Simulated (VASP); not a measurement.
All values below come from LDA (Ceperley-Alder, Perdew-Zunger), VASP's LDA PAW potentials (set 64) (plane waves; VASP 6.6.1).

Input for VASP

File POSCAR:
```
PbSe
4.1857770
  0.0000000000   0.7071067049   0.7071067049
  0.7071067049   0.0000000000   0.7071067049
  0.7071067049   0.7071067049   0.0000000000
Pb Se
1 1
direct
  0.0000000000   0.0000000000   0.0000000000
  0.5000000000   0.5000000000   0.5000000000
```

File KPOINTS:
```
Automatic mesh
0
Gamma
12 12 12
0 0 0
```

### INCAR
```
ALGO = Normal
EDIFF = 1E-8
ENCUT = 400
IBRION = 8
ISMEAR = 0
LASPH = .TRUE.
LCHARG = .FALSE.
LEPSILON = .TRUE.
LMAXMIX = 4
LREAL = .FALSE.
LWAVE = .FALSE.
NELM = 100
NSW = 1
PREC = Accurate
SIGMA = 0.01
SYSTEM = PbSe
```

POTCAR, in this order: Pb_d Se (LDA.64 set). Program: vasp_std.

Output of the run:

### OUTCAR
```


 HEAD OF MICROSCOPIC STATIC DIELECTRIC TENSOR (INDEPENDENT PARTICLE, excluding Hartree and local field effects)
 ------------------------------------------------------
          39.342005    -0.000000     0.000000
           0.000000    39.342005    -0.000000
           0.000000     0.000000    39.342005
 ------------------------------------------------------

 MACROSCOPIC STATIC DIELECTRIC TENSOR (including local field effects in DFT)
 ------------------------------------------------------
          38.216201     0.000000    -0.000000
          -0.000000    38.216201    -0.000000
           0.000000     0.000000    38.216201
 ------------------------------------------------------

 PIEZOELECTRIC TENSOR (including local field effects)  for field in x, y, z        (e  Angst)
          XX          YY          ZZ          XY          YZ          ZX
  --------------------------------------------------------------------------------
  x     0.00000     0.00000     0.00000     0.00000     0.00000     0.00000
  y     0.00000     0.00000     0.00000     0.00000     0.00000     0.00000
  z     0.00000     0.00000     0.00000     0.00000     0.00000     0.00000

 PIEZOELECTRIC TENSOR (including local field effects)  for field in x, y, z        (C/m^2)
          XX          YY          ZZ          XY          YZ          ZX
  --------------------------------------------------------------------------------
  x     0.00000     0.00000     0.00000     0.00000     0.00000     0.00000
  y     0.00000     0.00000     0.00000     0.00000     0.00000     0.00000
  z     0.00000     0.00000     0.00000     0.00000     0.00000     0.00000

 BORN EFFECTIVE CHARGES (including local field effects) (in |e|, cummulative output)
 ---------------------------------------------------------------------------------
 ion    1
    1     5.71570     0.00000     0.00000
    2     0.00000     5.71570     0.00000
    3     0.00000     0.00000     5.71570
 ion    2
    1    -5.71570     0.00000     0.00000
    2     0.00000    -5.71570     0.00000
    3     0.00000     0.00000    -5.71570

   1 f  =    2.461474 THz    15.465896 2PiTHz   82.105930 cm-1    10.179833 meV

   2 f  =    2.461474 THz    15.465896 2PiTHz   82.105930 cm-1    10.179833 meV

   3 f  =    2.461474 THz    15.465896 2PiTHz   82.105930 cm-1    10.179833 meV

   4 f/i=    0.017899 THz     0.112461 2PiTHz    0.597038 cm-1     0.074023 meV

   5 f/i=    0.017899 THz     0.112461 2PiTHz    0.597038 cm-1     0.074023 meV

   6 f/i=    0.017899 THz     0.112461 2PiTHz    0.597038 cm-1     0.074023 meV

 MACROSCOPIC STATIC DIELECTRIC TENSOR IONIC CONTRIBUTION
 ------------------------------------------------------
          81.013428     0.000000     0.000000
           0.000000    81.013428     0.000000
           0.000000     0.000000    81.013428
 ------------------------------------------------------

 ELASTIC MODULI CONTR FROM IONIC RELAXATION (kBar)
 Direction    XX          YY          ZZ          XY          YZ          ZX
 --------------------------------------------------------------------------------
 XX           0.0000      0.0000      0.0000      0.0000      0.0000      0.0000
 YY           0.0000      0.0000      0.0000      0.0000      0.0000      0.0000
 ZZ           0.0000      0.0000      0.0000      0.0000      0.0000      0.0000
 XY           0.0000      0.0000      0.0000      0.0000      0.0000      0.0000
 YZ           0.0000      0.0000      0.0000      0.0000      0.0000      0.0000
 ZX           0.0000      0.0000      0.0000      0.0000      0.0000      0.0000
 --------------------------------------------------------------------------------

 PIEZOELECTRIC TENSOR IONIC CONTR  for field in x, y, z        (C/m^2)
          XX          YY          ZZ          XY          YZ          ZX
  --------------------------------------------------------------------------------
  x     0.00000     0.00000     0.00000     0.00000     0.00000     0.00000
  y     0.00000     0.00000     0.00000     0.00000     0.00000     0.00000
  z     0.00000     0.00000     0.00000     0.00000     0.00000     0.00000
```
(Selected blocks of OUTCAR.)

**OUTCAR**
```
 val. band max:        6.1399116233   @ k =   0.5000   0.0000   0.0000

 cond. band min:       6.3537784744   @ k =   0.5000   0.0000   0.0000


 Fermi energy:         6.2455395337

 k-point     1 :       0.0000    0.0000    0.0000
  band No.  band energies     occupation
      1     -10.7571      2.00000
      2     -10.7571      2.00000
      3     -10.7491      2.00000
      4     -10.7491      2.00000
      5     -10.7491      2.00000
      6      -8.2877      2.00000
      7       0.0303      2.00000
      8       3.8924      2.00000
      9       3.8924      2.00000
     10       3.8924      2.00000
     11      11.0593      0.00000
     12      11.0593      0.00000
     13      11.0593      0.00000
     14      12.4916      0.00000

 k-point     2 :       0.0833    0.0000    0.0000
  band No.  band energies     occupation
      1     -10.7591      2.00000
      2     -10.7591      2.00000
      3     -10.7488      2.00000
      4     -10.7463      2.00000
      5     -10.7463      2.00000
      6      -8.2243      2.00000
      7      -0.2356      2.00000
      8       3.9149      2.00000
      9       3.9149      2.00000
     10       4.0926      2.00000
     11      10.4009      0.00000
     12      10.6489      0.00000
     13      10.6489      0.00000
     14      12.3655      0.00000

 k-point     3 :       0.1667    0.0000    0.0000
  band No.  band energies     occupation
      1     -10.7660      2.00000
      2     -10.7660      2.00000
      3     -10.7482      2.00000
      4     -10.7376      2.00000
      5     -10.7376      2.00000
      6      -8.0393      2.00000
      7      -0.8812      2.00000
      8       3.9823      2.00000
      9       3.9823      2.00000
     10       4.5417      2.00000
     11       9.2897      0.00000
     12       9.8280      0.00000
     13       9.8280      0.00000
     14      12.2733      0.00000

 k-point     4 :       0.2500    0.0000    0.0000
  band No.  band energies     occupation
...
```

The dielectric response may not be converged in the k-mesh; for small gaps it tends to come out too large. Unless said otherwise, spin-orbit coupling is left out, though it shifts the bands of the heavy elements here.

The compound is PbSe in the rock salt structure. This cell is one point of a volume scan, at 0.94 of the reference volume.
